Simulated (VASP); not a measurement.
# OsRu2 (Ru-Os-Ru stack, 111 layers) in VASP: notebook

Runs on OsRu2 (Ru-Os-Ru stack, 111 layers). Level: PBE. Tasks: single point.

All numbers are computed with VASP 6.6.1; they aren't measurements. Logs are shortened: lines on timing, memory, paths and dates and some standing lists are left out, and cuts for length are marked.

### Step 1. The cell of the first run

The cell holds a slab with vacuum, 3 atoms: a = 2.685 Å, b = 2.685 Å, c = 32.649 Å, α = 90.00°, β = 90.00°, γ = 120.00°.

### Step 2. Single point, PBE

The input, INCAR:

```
SYSTEM = OsRu2
  PREC = Accurate
  ENCUT = 520
  EDIFF = 1E-6
  ISMEAR = 0
  SIGMA = 0.1
  LREAL = .FALSE.
  LASPH = .TRUE.
  NELM = 80
  ALGO = Normal
  ISIF = 2
  LWAVE = .FALSE.
  LCHARG = .TRUE.
  LDIPOL = .TRUE.
  IDIPOL = 3
  DIPOL = 0.5 0.5 0.236
  GGA = PE
  LELF = .TRUE.
  LVHAR = .TRUE.
  LVACPOTAV = .TRUE.
  NBANDS = 25
```

The input, KPOINTS:

```
Automatic mesh
0
G
  12 12 1
  0 0 0
```

The input, POSCAR:

```
OsRu2
1.0
    2.6847523176      0.0000000000      0.0000000000
   -1.3423761588      2.3250637099      0.0000000000
    0.0000000000      0.0000000000     32.6490652006
Ru Os
2 1
Direct
    0.0000000000      0.0000000000      0.1708718492
    0.6666666667      0.3333333333      0.3015621977
    0.3333333333      0.6666666667      0.2362170234
```

Potentials or basis: VASP PAW PBE potentials, release 64 (Ru_pv, Os).

Started as:

```sh
cat potpaw_PBE.64/Ru_pv/POTCAR potpaw_PBE.64/Os/POTCAR > POTCAR
mpirun -np 1 vasp_std > vasp.out
```

OUTCAR:

```text
SYSTEM = OsRu2
   PREC = Accurate
   ENCUT = 520
   EDIFF = 1E-6
   ISMEAR = 0
   LREAL = .FALSE.
   LASPH = .TRUE.
   NELM = 80
   ISIF = 2
   GGA = PE

 ion  position               nearest neighbor table
   1  0.000  0.000  0.171-   3 2.64   3 2.64   3 2.64
   2  0.667  0.333  0.302-   3 2.64   3 2.64   3 2.64
   3  0.333  0.667  0.236-   1 2.64   1 2.64   1 2.64   2 2.64   2 2.64   2 2.64

  LATTYP: Found a hexagonal cell.
 ALAT       =     2.6847523176
 C/A-ratio  =    12.1609226246

  Lattice vectors:

 A1 = (   2.6847523176,   0.0000000000,   0.0000000000)
 A2 = (  -1.3423761588,   2.3250637099,   0.0000000000)
 A3 = (   0.0000000000,   0.0000000000,  32.6490652006)

Analysis of symmetry for initial positions (statically):
=====================================================================
 Subroutine PRICEL returns:
 Original cell was already a primitive cell.

 Routine SETGRP: Setting up the symmetry group for a
 hexagonal supercell.

 Subroutine GETGRP returns: Found 12 space group operations
 (whereof  6 operations were pure point group operations)
 out of a pool of 24 trial point group operations.

The static configuration has the point symmetry C_3v.
 The point group associated with its full space group is D_3d.

Analysis of symmetry for dynamics (positions and initial velocities):
=====================================================================
 Subroutine PRICEL returns:
 Original cell was already a primitive cell.

 Routine SETGRP: Setting up the symmetry group for a
 hexagonal supercell.

 Subroutine GETGRP returns: Found 12 space group operations
 (whereof  6 operations were pure point group operations)
 out of a pool of 24 trial point group operations.

The dynamic configuration has the point symmetry C_3v.
 The point group associated with its full space group is D_3d.

 Subroutine INISYM returns: Found 12 space group operations
 (whereof  6 operations are pure point group operations),
 and found     1 'primitive' translations

----------------------------------------------------------------------------------------

                                     Primitive cell

  volume of cell :     203.8027

  direct lattice vectors                    reciprocal lattice vectors
     2.684752318  0.000000000  0.000000000     0.372473838  0.215047871  0.000000000
    -1.342376159  2.325063710  0.000000000     0.000000000  0.430095741  0.000000000
     0.000000000  0.000000000 32.649065201     0.000000000  0.000000000  0.030628748

  length of vectors
     2.684752318  2.684752318 32.649065201     0.430095741  0.430095741  0.030628748
[... 83 lines left out ...]
   ISIF   =      2    stress and relaxation
   ISYM   =      2    0-nonsym 1-usesym 2-fastsym
   POTIM  = 0.5000    time-step for ionic-motion
   TEBEG  =    0.0;   TEEND  =   0.0 temperature during run
   PSTRESS=    0.0 pullay stress
   NELECT =      36.0000    total number of electrons
   NUPDOWN=      -1.0000    fix difference up-down
   EMIN   =  10.00;   EMAX   =-10.00  energy-range for DOS
   EFERMI =   0.00;   METHOD = LEGACY
   ISMEAR =     0;   SIGMA  =   0.10  broadening in eV -4-tet -1-fermi 0-gaus
   EFERMI_NEDOS =   21; number of points for ismear=-14 and -15
   IALGO  =     38    algorithm
   IMIX   =      4    mixing-type and parameters
     AMIX     =   0.40;   BMIX     =  1.00
     AMIX_MAG =   1.60;   BMIX_MAG =  1.00
  volume/ion in A,a.u.               =      67.93       458.44
  Fermi-wavevector in a.u.,A,eV,Ry     =   0.918556  1.735819 11.479854  0.843745
  Thomas-Fermi vector in A             =   2.043651
   LORBIT       =      0    0 simple, 1 ext, 2 COOP (PROOUT), +10 PAW based schemes
   GGA     = PE    functional components
   LHFCALC =     F    Hartree Fock is set to
   AEXX    =    0.0000 exact exchange contribution
   IVDW    =     0    specifies the selected vdW correction
   LEPSILON=     F    determine dielectric tensor
   LRPA    =     F    only Hartree local field effects (RPA)
 non-spin polarized calculation
 Gauss-broadening in eV      SIGMA  =   0.10
  energy-cutoff  :      520.00
  volume of cell :      203.80
 maximum number of plane-waves:      5571
 NGX is ok and might be reduce to    20
   NGX =  9   NGY =  9   NGZ =121

 dipolmoment           0.000000      0.000000     -0.000002 electrons x Angstroem

 number of electron      35.9999999 magnetization

 dipolmoment           0.000000      0.000000      0.000001 electrons x Angstroem

 Free energy of the ion-electron system (eV)
  ---------------------------------------------------
  ext. energy  EPLUGINS =         0.00000000
  ---------------------------------------------------
  free energy    TOTEN  =       -27.62364404 eV

  energy without entropy =      -27.61051349  energy(sigma->0) =      -27.61707877

 E-fermi :  -1.4842     XC(G=0):  -3.4572

 val. band max:       -1.5049884090   @ k =   0.3333   0.2500   0.0000
 cond. band min:      -1.4173657019   @ k =   0.0833   0.0000   0.0000
 fundamental gap:      0.0876227071
 Fermi energy:        -1.4841803758

 k-point     1 :       0.0000    0.0000    0.0000
  band No.  band energies     occupation
      1     -44.2151      2.00000
      2     -44.1992      2.00000
      3     -43.7199      2.00000
      4     -43.7199      2.00000
      5     -43.7194      2.00000
      6     -43.7194      2.00000
[... 521 lines left out ...]
     24       6.6323      0.00000
     25       7.2335      0.00000

------------------------ aborting loop because EDIFF is reached ----------------------------------------

  FORCE on cell =-STRESS in cart. coord.  units (eV):
  Direction    XX          YY          ZZ          XY          YZ          ZX
  --------------------------------------------------------------------------------------
  -------------------------------------------------------------------------------------
  Total        0.0515686      0.0515686      0.1212545      0.0000000     -0.0000000     -0.0000000
  in kB        0.4054022      0.4054022      0.9532320      0.0000000     -0.0000000     -0.0000000
  external PRESSURE =       0.5880121 kB  Pullay stress =       0.0000000 kB

 VOLUME and BASIS-vectors are now :
 -----------------------------------------------------------------------------
  energy-cutoff  :      520.00
  volume of cell :      203.80
      direct lattice vectors                 reciprocal lattice vectors
     2.684752318  0.000000000  0.000000000     0.372473838  0.215047871  0.000000000
    -1.342376159  2.325063710  0.000000000     0.000000000  0.430095741  0.000000000
     0.000000000  0.000000000 32.649065201     0.000000000  0.000000000  0.030628748

 POSITION                                       TOTAL-FORCE (eV/Angst)
 -----------------------------------------------------------------------------------
      0.00000      0.00000      5.57881        -0.000000      0.000000     -0.035863
      1.34238      0.77502      9.84572         0.000000     -0.000000      0.035863
     -0.00000      1.55004      7.71226        -0.000000      0.000000      0.000000
 -----------------------------------------------------------------------------------
    total drift:                               -0.000000      0.000000      0.000003

  FREE ENERGIE OF THE ION-ELECTRON SYSTEM (eV)
  ---------------------------------------------------
  free  energy   TOTEN  =       -27.6236440431 eV

  energy  without entropy=      -27.6105134909  energy(sigma->0) =      -27.61707877

 vacuum level on the upper side and lower side of the slab         3.364         3.364
```

Run time: 74 s. Hardware: 1 thread of Intel Xeon 6975P-C (Granite Rapids), shared host; peak memory 0.35 GiB.

Results:

- Free energy: -27.6236 eV
- Largest force: 0.036 eV/Å
- Band gap on the k mesh: zero (band 18 reaches 0.06 eV, above the bottom of band 19 at -2.49 eV)

Forces in eV/Å, atoms in the order of the input:
```
Ru   0.000  0.000 -0.036
Ru   0.000  0.000  0.036
Os   0.000  0.000  0.000
```

Levels at points of the mesh, in eV from the Fermi level:
```tsv
k point	band 16	band 17	band 18	band 19	band 20	band 21
(0.00, 0.00, 0.00)	-1.88	-1.88	-0.55	-0.08	-0.08	0.33
(0.50, 0.00, 0.00)	-0.16	1.18	1.54	2.00	2.09	2.12
```

Caveat: spin-orbit coupling is left out, which moves the levels of the heavy elements.

### Step 3. Single point, PBE

The input, INCAR:

```
SYSTEM = OsRu2
PREC     = Accurate       ! precision mode
ENCUT    = 520            ! plane-wave cutoff, eV
EDIFF    = 1E-7           ! SCF threshold, eV
ISMEAR   = 0              ! smearing method
SIGMA    = 0.1            ! smearing width, eV
LREAL    = .FALSE.        ! projectors in reciprocal space
LASPH    = .TRUE.         ! aspherical terms in the spheres
NELM     = 100            ! most SCF steps
ALGO     = Normal         ! electronic algorithm
ISIF     = 2              ! what is computed and relaxed
LWAVE    = .FALSE.        ! write WAVECAR
LCHARG   = .FALSE.        ! write CHGCAR
LDIPOL   = .TRUE.       
IDIPOL   = 3            
DIPOL    = 0.5 0.5 0.236
GGA      = PE             ! functional
NBANDS   = 25             ! bands
```

The input, KPOINTS:

```
regular mesh
0
G
  12 12 1
  0 0 0
```

The input, POSCAR:

```
OsRu2
1.0
    2.6851548622      0.0000000000      0.0000000000
   -1.3425774311      2.3254123237      0.0000000000
    0.0000000000      0.0000000000     32.6490652006
Ru Os
2 1
Direct
    0.0000000000      0.0000000000      0.1708864322
    0.6666666667      0.3333333333      0.3015476147
    0.3333333333      0.6666666667      0.2362170234
```

Potentials or basis: VASP PAW PBE potentials, release 64 (Ru_pv, Os).

Started as:

```sh
cat potpaw_PBE.64/Ru_pv/POTCAR potpaw_PBE.64/Os/POTCAR > POTCAR
mpirun -np 1 vasp_std > vasp.out
```

OUTCAR:

```text
SYSTEM = OsRu2
   PREC = Accurate
   ENCUT = 520
   EDIFF = 1E-7
   ISMEAR = 0
   LREAL = .FALSE.
   LASPH = .TRUE.
   NELM = 100
   ISIF = 2
   GGA = PE

 ion  position               nearest neighbor table
   1  0.000  0.000  0.171-   3 2.64   3 2.64   3 2.64
   2  0.667  0.333  0.302-   3 2.64   3 2.64   3 2.64
   3  0.333  0.667  0.236-   1 2.64   1 2.64   1 2.64   2 2.64   2 2.64   2 2.64

  LATTYP: Found a hexagonal cell.
 ALAT       =     2.6851548622
 C/A-ratio  =    12.1590995217

  Lattice vectors:

 A1 = (   2.6851548622,   0.0000000000,   0.0000000000)
 A2 = (  -1.3425774311,   2.3254123237,   0.0000000000)
 A3 = (   0.0000000000,   0.0000000000,  32.6490652006)

Analysis of symmetry for initial positions (statically):
=====================================================================
 Subroutine PRICEL returns:
 Original cell was already a primitive cell.

 Routine SETGRP: Setting up the symmetry group for a
 hexagonal supercell.

 Subroutine GETGRP returns: Found 12 space group operations
 (whereof  6 operations were pure point group operations)
 out of a pool of 24 trial point group operations.

The static configuration has the point symmetry C_3v.
 The point group associated with its full space group is D_3d.

Analysis of symmetry for dynamics (positions and initial velocities):
=====================================================================
 Subroutine PRICEL returns:
 Original cell was already a primitive cell.

 Routine SETGRP: Setting up the symmetry group for a
 hexagonal supercell.

 Subroutine GETGRP returns: Found 12 space group operations
 (whereof  6 operations were pure point group operations)
 out of a pool of 24 trial point group operations.

The dynamic configuration has the point symmetry C_3v.
 The point group associated with its full space group is D_3d.

 Subroutine INISYM returns: Found 12 space group operations
 (whereof  6 operations are pure point group operations),
 and found     1 'primitive' translations

----------------------------------------------------------------------------------------

                                     Primitive cell

  volume of cell :     203.8638

  direct lattice vectors                    reciprocal lattice vectors
     2.685154862  0.000000000  0.000000000     0.372417999  0.215015632  0.000000000
    -1.342577431  2.325412324  0.000000000     0.000000000  0.430031264  0.000000000
     0.000000000  0.000000000 32.649065201     0.000000000  0.000000000  0.030628748

  length of vectors
     2.685154862  2.685154862 32.649065201     0.430031264  0.430031264  0.030628748

  position of ions in fractional coordinates (direct lattice)
     0.000000000  0.000000000  0.170886432
     0.666666667  0.333333333  0.301547615
     0.333333333  0.666666667  0.236217023

  ion indices of the primitive-cell ions
   primitive index   ion index
                 1           1
                 2           2
                 3           3

----------------------------------------------------------------------------------------

 KPOINTS: regular mesh
[... 25 lines left out ...]
  0.000000  0.000000  0.000000      1.000000
  0.083333  0.000000  0.000000      6.000000
  0.166667  0.000000  0.000000      6.000000
  0.250000  0.000000  0.000000      6.000000
  0.333333  0.000000  0.000000      6.000000
  0.416667  0.000000  0.000000      6.000000
[... 11 lines left out ...]
  0.333333  0.250000  0.000000     12.000000
  0.333333  0.333333  0.000000      2.000000
   k-points           NKPTS =     19   k-points in BZ     NKDIM =     19   number of bands    NBANDS=     25
   number of dos      NEDOS =    301   number of ions     NIONS =      3
   total plane-waves  NPLWV = 100000
   dimension x,y,z NGX =    20 NGY =   20 NGZ =  250
   dimension x,y,z NGXF=    40 NGYF=   40 NGZF=  500
   ions per type =               2   1
   NGX,Y,Z   is equivalent  to a cutoff of  12.38, 12.38, 12.73 a.u.
   NGXF,Y,Z  is equivalent  to a cutoff of  24.77, 24.77, 25.46 a.u.
 SYSTEM =  OsRu2
   PREC   = accura    normal or accurate (medium, high low for compatibility)
   ISTART =      0    job   : 0-new  1-cont  2-samecut
   ICHARG =      2    charge: 1-file 2-atom 10-const
   ISPIN  =      1    spin polarized calculation?
   LNONCOLLINEAR =      F non collinear calculations
   LSORBIT =      F    spin-orbit coupling
   LASPH  =      T    aspherical Exc in radial PAW
   ENCUT  =  520.0 eV  38.22 Ry    6.18 a.u.   4.99  4.99 60.71*2*pi/ulx,y,z
   NELM   =    100;   NELMIN=  2; NELMDL= -5     # of ELM steps
   EDIFF  = 0.1E-06   stopping-criterion for ELM
   LREAL  =      F    real-space projection
   EDIFFG = 0.1E-05   stopping-criterion for IOM
   NSW    =      0    number of steps for IOM
   IBRION =     -1    ionic relax: 0-MD 1-quasi-New 2-CG
   NFREE  =      0    steps in history (QN), initial steepest desc. (CG)
   ISIF   =      2    stress and relaxation
   ISYM   =      2    0-nonsym 1-usesym 2-fastsym
   POTIM  = 0.5000    time-step for ionic-motion
   TEBEG  =    0.0;   TEEND  =   0.0 temperature during run
   PSTRESS=    0.0 pullay stress
   NELECT =      36.0000    total number of electrons
   NUPDOWN=      -1.0000    fix difference up-down
   EMIN   =  10.00;   EMAX   =-10.00  energy-range for DOS
   EFERMI =   0.00;   METHOD = LEGACY
   ISMEAR =     0;   SIGMA  =   0.10  broadening in eV -4-tet -1-fermi 0-gaus
   EFERMI_NEDOS =   21; number of points for ismear=-14 and -15
   IALGO  =     38    algorithm
   IMIX   =      4    mixing-type and parameters
     AMIX     =   0.40;   BMIX     =  1.00
     AMIX_MAG =   1.60;   BMIX_MAG =  1.00
  volume/ion in A,a.u.               =      67.95       458.58
  Fermi-wavevector in a.u.,A,eV,Ry     =   0.918464  1.735646 11.477559  0.843577
  Thomas-Fermi vector in A             =   2.043549
   LORBIT       =      0    0 simple, 1 ext, 2 COOP (PROOUT), +10 PAW based schemes
   GGA     = PE    functional components
   LHFCALC =     F    Hartree Fock is set to
   AEXX    =    0.0000 exact exchange contribution
   IVDW    =     0    specifies the selected vdW correction
   LEPSILON=     F    determine dielectric tensor
   LRPA    =     F    only Hartree local field effects (RPA)
 non-spin polarized calculation
 Gauss-broadening in eV      SIGMA  =   0.10
  energy-cutoff  :      520.00
  volume of cell :      203.86
 maximum number of plane-waves:      5571
 NGX is ok and might be reduce to    20
   NGX =  9   NGY =  9   NGZ =121

 dipolmoment           0.000000      0.000000     -0.000002 electrons x Angstroem

 number of electron      35.9999999 magnetization

 dipolmoment           0.000000      0.000000      0.000000 electrons x Angstroem

 Free energy of the ion-electron system (eV)
  ---------------------------------------------------
  ext. energy  EPLUGINS =         0.00000000
  ---------------------------------------------------
  free energy    TOTEN  =       -27.62362684 eV

  energy without entropy =      -27.61052448  energy(sigma->0) =      -27.61707566

 E-fermi :  -1.4844     XC(G=0):  -3.4435

 val. band max:       -1.5042248233   @ k =   0.3333   0.2500   0.0000
 cond. band min:      -1.4171654324   @ k =   0.0833   0.0000   0.0000
 fundamental gap:      0.0870593909
 Fermi energy:        -1.4843752577

 k-point     1 :       0.0000    0.0000    0.0000
  band No.  band energies     occupation
      1     -44.2153      2.00000
      2     -44.1994      2.00000
      3     -43.7206      2.00000
      4     -43.7206      2.00000
      5     -43.7201      2.00000
      6     -43.7201      2.00000
[... 521 lines left out ...]
     24       6.6282      0.00000
     25       7.2302      0.00000

------------------------ aborting loop because EDIFF is reached ----------------------------------------

 vacuum level on the upper side and lower side of the slab       (xc-potential included)        -0.007        -0.007

  FORCE on cell =-STRESS in cart. coord.  units (eV):
  Direction    XX          YY          ZZ          XY          YZ          ZX
  --------------------------------------------------------------------------------------
  -------------------------------------------------------------------------------------
  Total        0.0267389      0.0267389      0.1385396     -0.0000000      0.0000000      0.0000000
  in kB        0.2101423      0.2101423      1.0887907     -0.0000000      0.0000000      0.0000000
  external PRESSURE =       0.5030251 kB  Pullay stress =       0.0000000 kB

 VOLUME and BASIS-vectors are now :
 -----------------------------------------------------------------------------
  energy-cutoff  :      520.00
  volume of cell :      203.86
      direct lattice vectors                 reciprocal lattice vectors
     2.685154862  0.000000000  0.000000000     0.372417999  0.215015632  0.000000000
    -1.342577431  2.325412324  0.000000000     0.000000000  0.430031264  0.000000000
     0.000000000  0.000000000 32.649065201     0.000000000  0.000000000  0.030628748

 POSITION                                       TOTAL-FORCE (eV/Angst)
 -----------------------------------------------------------------------------------
      0.00000      0.00000      5.57928         0.000000      0.000000     -0.039895
      1.34258      0.77514      9.84525        -0.000000      0.000000      0.039895
     -0.00000      1.55027      7.71226        -0.000000      0.000000      0.000000
 -----------------------------------------------------------------------------------
    total drift:                               -0.000000      0.000000     -0.000002

  FREE ENERGIE OF THE ION-ELECTRON SYSTEM (eV)
  ---------------------------------------------------
  free  energy   TOTEN  =       -27.6236268377 eV

  energy  without entropy=      -27.6105244786  energy(sigma->0) =      -27.61707566

 vacuum level on the upper side and lower side of the slab         3.356         3.356
```

Run time: 74 s. Hardware: 1 thread of Intel Xeon 6975P-C (Granite Rapids), shared host; peak memory 0.35 GiB.

What came out:

```yaml
Free_energy: -27.6236 eV
Largest_force: 0.040 eV/Å
Band_gap_on_the_k_mesh: zero (band 18 reaches 0.06 eV, above the bottom of band 19 at -2.49 eV)
```

Forces on the atoms (eV/Å):
```
Ru   0.000  0.000 -0.040
Ru   0.000  0.000  0.040
Os   0.000  0.000  0.000
```

Caveat: spin-orbit coupling is left out, which moves the levels of the heavy elements.
